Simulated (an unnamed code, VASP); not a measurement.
# TiAu (Au-Ti-Ti-Au stack, (100) layers): VASP beside the unnamed code, part 2 of 3

One calculation is typed for both programs; each brings its own data sets. How far apart do they land? The cell is taken from a series of runs on this material, whose earlier steps may have relaxed, scaled, displaced or heated it; both programs get it as it stands.

VASP 6.6.1 and the unnamed code.

So far: The starting structure; VASP: zone-centre phonons, PBEsol.

### Step 2. VASP: zone-centre phonons, PBEsol (continued)

Level of this step: PBEsol; plane waves and PAW (Au, Ti_sv) (VASP).

Parts of OUTCAR (step 2):

```text
ion  position               nearest neighbor table
   1  0.000  0.000  0.159-   3 2.77   3 2.77   3 2.77   3 2.77
   2  0.500  0.500  0.316-   4 2.77   4 2.77   4 2.77   4 2.77
   3  0.500  0.500  0.211-   1 2.77   1 2.77   1 2.77   1 2.77   4 2.81   4 2.81   4 2.81   4 2.81

  LATTYP: Found a simple tetragonal cell.
 ALAT       =     2.8703323436
 C/A-ratio  =    12.6117011068

 Subroutine GETGRP returns: Found 16 space group operations
 (whereof  8 operations were pure point group operations)

The static configuration has the point symmetry C_4v.
 The point group associated with its full space group is D_4h.

 Found     10 irreducible k-points:

   k-points           NKPTS =     10   k-points in BZ     NKDIM =     10   number of bands    NBANDS=     29

   dimension x,y,z NGX =    24 NGY =   24 NGZ =  270
   dimension x,y,z NGXF=    48 NGYF=   48 NGZF=  540

   ENCUT  =  500.0 eV  36.75 Ry    6.06 a.u.   5.23  5.23 66.00*2*pi/ulx,y,z

   NELECT =      46.0000    total number of electrons

 k-points in reciprocal lattice and weights: Automatic mesh
   0.00000000  0.00000000  0.00000000       0.028
   0.16666667  0.00000000  0.00000000       0.111
   0.33333333  0.00000000  0.00000000       0.111
   0.50000000  0.00000000  0.00000000       0.056
   0.16666667  0.16666667  0.00000000       0.111
   0.33333333  0.16666667  0.00000000       0.222
   0.50000000  0.16666667  0.00000000       0.111
   0.33333333  0.33333333  0.00000000       0.111
   0.50000000  0.33333333  0.00000000       0.111
   0.50000000  0.50000000  0.00000000       0.028

 average (electrostatic) potential at core
       1 -75.0464       2 -75.0463       3 -81.9613       4 -81.9613

  Total       -0.1987192     -0.1987192      0.1865341      0.0000000      0.0000000     -0.0000000
  in kB       -1.0675301     -1.0675301      1.0020713      0.0000000      0.0000000     -0.0000000
  external PRESSURE =      -0.3776630 kB  Pullay stress =       0.0000000 kB

  energy-cutoff  :      500.00
  volume of cell :      298.24
      direct lattice vectors                 reciprocal lattice vectors
     2.870332344  0.000000000  0.000000000     0.348391712  0.000000000  0.000000000
     0.000000000  2.870332344  0.000000000     0.000000000  0.348391712  0.000000000
     0.000000000  0.000000000 36.199773595     0.000000000  0.000000000  0.027624482

 POSITION                                       TOTAL-FORCE (eV/Angst)
 -----------------------------------------------------------------------------------
      0.00000      0.00000      5.74915         0.000000      0.000000     -0.011122
      1.43517      1.43517     11.45074         0.000000     -0.000000      0.011122
      1.43517      1.43517      7.62719        -0.000000     -0.000000     -0.085804
      0.00000      0.00000      9.57270         0.000000      0.000000      0.085804
 -----------------------------------------------------------------------------------
    total drift:                                0.000000      0.000000      0.000086

 Eigenvectors and eigenvalues of the dynamical matrix
 ----------------------------------------------------

   1 f  =   10.073852 THz    63.295876 2PiTHz  336.027517 cm-1    41.662084 meV
             X         Y         Z           dx          dy          dz
      0.000000  0.000000  5.749149    -0.000000    0.000000    0.092808
      1.435166  1.435166 11.450741     0.000000   -0.000000   -0.092808
      1.435166  1.435166  7.627192     0.000000   -0.000000   -0.700990
      0.000000  0.000000  9.572698    -0.000000    0.000000    0.700990

   2 f  =    6.273346 THz    39.416595 2PiTHz  209.256298 cm-1    25.944463 meV
             X         Y         Z           dx          dy          dz
      0.000000  0.000000  5.749149     0.018767   -0.119120   -0.000000
      1.435166  1.435166 11.450741    -0.018767    0.119120    0.000000
      1.435166  1.435166  7.627192    -0.108430    0.688259    0.000000
      0.000000  0.000000  9.572698     0.108430   -0.688259    0.000000

   3 f  =    6.273346 THz    39.416595 2PiTHz  209.256298 cm-1    25.944463 meV
             X         Y         Z           dx          dy          dz
      0.000000  0.000000  5.749149     0.119120    0.018767   -0.000000
      1.435166  1.435166 11.450741    -0.119120   -0.018767   -0.000000
      1.435166  1.435166  7.627192    -0.688259   -0.108430    0.000000
      0.000000  0.000000  9.572698     0.688259    0.108430    0.000000

   4 f  =    5.480565 THz    34.435404 2PiTHz  182.811964 cm-1    22.665785 meV
             X         Y         Z           dx          dy          dz
      0.000000  0.000000  5.749149    -0.000000    0.000000   -0.312074
      1.435166  1.435166 11.450741     0.000000   -0.000000   -0.312074
      1.435166  1.435166  7.627192     0.000000   -0.000000    0.634515
      0.000000  0.000000  9.572698    -0.000000    0.000000    0.634515

   5 f  =    3.896935 THz    24.485162 2PiTHz  129.987747 cm-1    16.116419 meV
             X         Y         Z           dx          dy          dz
      0.000000  0.000000  5.749149    -0.215191   -0.226828    0.000000
      1.435166  1.435166 11.450741    -0.215191   -0.226828   -0.000000
      1.435166  1.435166  7.627192     0.436506    0.460113    0.000000
      0.000000  0.000000  9.572698     0.436506    0.460113   -0.000000

   6 f  =    3.896935 THz    24.485162 2PiTHz  129.987747 cm-1    16.116419 meV
             X         Y         Z           dx          dy          dz
      0.000000  0.000000  5.749149    -0.226828    0.215191    0.000000
      1.435166  1.435166 11.450741    -0.226828    0.215191    0.000000
      1.435166  1.435166  7.627192     0.460113   -0.436506   -0.000000
      0.000000  0.000000  9.572698     0.460113   -0.436506   -0.000000

   7 f  =    2.080052 THz    13.069355 2PiTHz   69.383082 cm-1     8.602402 meV
             X         Y         Z           dx          dy          dz
      0.000000  0.000000  5.749149     0.000000   -0.000000    0.700990
      1.435166  1.435166 11.450741     0.000000    0.000000   -0.700990
      1.435166  1.435166  7.627192    -0.000000    0.000000    0.092808
      0.000000  0.000000  9.572698     0.000000   -0.000000   -0.092808

   8 f  =    1.377508 THz     8.655140 2PiTHz   45.948733 cm-1     5.696914 meV
             X         Y         Z           dx          dy          dz
      0.000000  0.000000  5.749149    -0.580201    0.385778    0.000000
      1.435166  1.435166 11.450741     0.580201   -0.385778   -0.000000
      1.435166  1.435166  7.627192    -0.100418    0.066768    0.000000
      0.000000  0.000000  9.572698     0.100418   -0.066768   -0.000000

   9 f  =    1.377508 THz     8.655140 2PiTHz   45.948733 cm-1     5.696914 meV
             X         Y         Z           dx          dy          dz
      0.000000  0.000000  5.749149    -0.385778   -0.580201   -0.000000
      1.435166  1.435166 11.450741     0.385778    0.580201    0.000000
      1.435166  1.435166  7.627192    -0.066768   -0.100418   -0.000000
      0.000000  0.000000  9.572698     0.066768    0.100418   -0.000000

  10 f/i=    0.000173 THz     0.001088 2PiTHz    0.005776 cm-1     0.000716 meV
             X         Y         Z           dx          dy          dz
      0.000000  0.000000  5.749149     0.161197   -0.613398    0.000000
      1.435166  1.435166 11.450741     0.161197   -0.613398    0.000000
      1.435166  1.435166  7.627192     0.079468   -0.302395    0.000000
      0.000000  0.000000  9.572698     0.079468   -0.302395    0.000000

  11 f/i=    0.000173 THz     0.001088 2PiTHz    0.005776 cm-1     0.000716 meV
             X         Y         Z           dx          dy          dz
      0.000000  0.000000  5.749149    -0.613398   -0.161197    0.000000
      1.435166  1.435166 11.450741    -0.613398   -0.161197    0.000000
      1.435166  1.435166  7.627192    -0.302395   -0.079468    0.000000
      0.000000  0.000000  9.572698    -0.302395   -0.079468    0.000000

  12 f/i=    0.005328 THz     0.033479 2PiTHz    0.177735 cm-1     0.022036 meV
             X         Y         Z           dx          dy          dz
      0.000000  0.000000  5.749149    -0.000000   -0.000000   -0.634515
      1.435166  1.435166 11.450741    -0.000000   -0.000000   -0.634515
      1.435166  1.435166  7.627192    -0.000000   -0.000000   -0.312074
      0.000000  0.000000  9.572698    -0.000000   -0.000000   -0.312074

 ELASTIC MODULI CONTR FROM IONIC RELAXATION (kBar)
 Direction    XX          YY          ZZ          XY          YZ          ZX
 --------------------------------------------------------------------------------
 XX        -227.7007   -227.7007   -245.5317      0.0000      0.0000     -0.0000
 YY        -227.7007   -227.7007   -245.5317      0.0000      0.0000     -0.0000
 ZZ        -245.5317   -245.5317   -319.0486      0.0000      0.0000     -0.0000
 XY           0.0000      0.0000      0.0000      0.0000      0.0000      0.0000
 YZ           0.0000      0.0000      0.0000      0.0000    -93.4856      0.0000
 ZX          -0.0000     -0.0000     -0.0000      0.0000      0.0000   -109.0858
 --------------------------------------------------------------------------------
```

[end of part 2 of 3]

[Lines on the potential files, build, host, timing and source positions are cut from VASP's logs without a mark.]

[Logs are printed without paths, hosts, clocks, repeated set-up lines and the standing remarks that a program may print on its own settings, such as how far it seeks lower states.]

[Hosts, paths, dates, database ids (printed as entryN), source tags and the programs' standing remarks are cut or masked in the printed files.]

[VASP runs that did not converge can be left out without a line of their own.]
